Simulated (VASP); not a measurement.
Input:

```xyz
3
Lattice="1.8615 -3.2242 0.0000 1.8615 3.2242 0.0000 0.0000 0.0000 6.0180" Properties=species:S:1:pos:R:3 pbc="T T T"
Sn     0.0000     0.0000     0.0000
S      1.8615     1.0747     1.5045
S      1.8615    -1.0747     4.5135
```

Level of theory: PBE GGA, VASP's PBE PAW potentials (set 64) (plane waves; VASP). Run with 800 eV cut-off, 6×6×4 Γ-centred mesh, Gaussian smearing of 0.050 eV, potentials Sn_d S.

### Question
Give the stress tensor in GPa (positive for a compressed cell).

### Answer

```
-1.25   0.00   0.00
 0.00  -1.25   0.00
 0.00   0.00  -1.35
```
The pressure is its mean diagonal, -1.29 GPa.

The compound is SnS2 in the 1T layered structure. The cell was not relaxed at this level. The run is one of a series of settings (ENCUT = 800 against the base run), some of them coarse on purpose.
